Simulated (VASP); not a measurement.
Here is the system:

```yaml
crystal:
  lattice:
    - [0.00000, 3.14410, 3.14410]
    - [3.19198, 0.00000, 3.14410]
    - [3.19198, 3.14410, 0.00000]
  atoms:
    - { symbol: K, position: [0.00000, 0.00000, 0.00000] }
    - { symbol: Cl, position: [0.50000, 0.50000, 0.50000] }
```

The numbers are results of PBE GGA, VASP's PBE PAW potentials (set 64) (plane waves; VASP), not measurements. Settings: 480 eV cut-off, 8×8×8 Γ-centred mesh, Gaussian smearing of 0.050 eV, potentials K_sv Cl.

### Question
What does the run give for the energy per atom (σ→0), band gap (on the k-mesh) with the smallest direct gap where there is one?

### Answer

| Item | Result |
|---|---|
| band gap (on the k-mesh) | 5.14 eV |
| smallest direct gap (on the k-mesh) | 5.14 eV |
| energy per atom (σ→0) | -3.403 eV/atom |

The compound is KCl in the rock salt structure. This cell was strained or had an atom moved on purpose.
